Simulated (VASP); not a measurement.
These are PBEsol GGA, VASP's PBE PAW potentials (set 64) (plane waves; VASP) values and carry that method's errors.

VASP ran on this input.

POSCAR:
```
Cd4S2Te2
1
   -0.0000000000     3.0762568600     3.0762568600
    3.0762568600    -0.0000000000     3.0762568600
   12.3035490264    12.3035490264     0.0014784138
Cd Te S
4 2 2
Direct
  0.0336564357   0.0336564357   0.9747576732
  0.0021222922   0.0021222922   0.2484082808
  0.9666784347   0.9666784347   0.5249911740
  0.9998554045   0.9998554045   0.7501084466
  0.2615686101   0.2615686101   0.0538235424
  0.2297205653   0.2297205653   0.3277095760
  0.2371245650   0.2371245650   0.5721565763
  0.2692736926   0.2692736926   0.7980447306
```

INCAR:
```
SYSTEM = Cd4S2Te2
PREC = Accurate; ENCUT = 400; LREAL = .FALSE.
LASPH = .TRUE.
EDIFF = 1E-6; NELM = 100; ALGO = Normal
LMAXMIX = 4
ISMEAR = 1; SIGMA = 0.1
GGA = PS
IBRION = 2; NSW = 60; ISIF = 3
EDIFFG = -0.02
LWAVE = .FALSE.; LCHARG = .FALSE.
```

### KPOINTS
```
Regular mesh
0
gamma
8 8 2
0 0 0
```

POTCAR, in this order: Cd Te S (PBE.64 set). Program: vasp_std.

Unless said otherwise, spin-orbit coupling is left out, though it shifts the bands of the heavy elements here.

Task: Estimate the energy per atom (σ→0) and band gap (on the k-mesh).

Result: 
energy per atom (σ→0): -3.028 eV/atom
band gap (on the k-mesh): none (metal, semimetal or under 0.01 eV)

File OSZICAR:
```
...
       N       E                     dE             d eps       ncg     rms          rms(c)
DAV:   1    -0.242272975643E+02   -0.80120E-03   -0.24647E-01  1720   0.242E+00    0.203E-01
DAV:   2    -0.242267500025E+02    0.54756E-03   -0.33067E-03  1965   0.416E-01    0.808E-02
DAV:   3    -0.242266434962E+02    0.10651E-03   -0.24829E-04  1967   0.941E-02    0.606E-02
DAV:   4    -0.242266138338E+02    0.29662E-04   -0.37230E-05  1917   0.371E-02    0.192E-02
DAV:   5    -0.242266106381E+02    0.31956E-05   -0.13423E-05  2005   0.267E-02    0.877E-03
DAV:   6    -0.242266109831E+02   -0.34493E-06   -0.19922E-06  1090   0.985E-03
   5 F= -.24226611E+02 E0= -.24226517E+02  d E =-.271090E-03
```

The structure was generated: Cd4S2Te2 was put into an ordered model structure (R3m), which need not be its known phase. This run relaxes it. Symmetry was kept, so distortions that lower it aren't found. The start is the result of an earlier pass. PBEsol underestimates band gaps, so the closed gap here doesn't show that the real material is a metal.
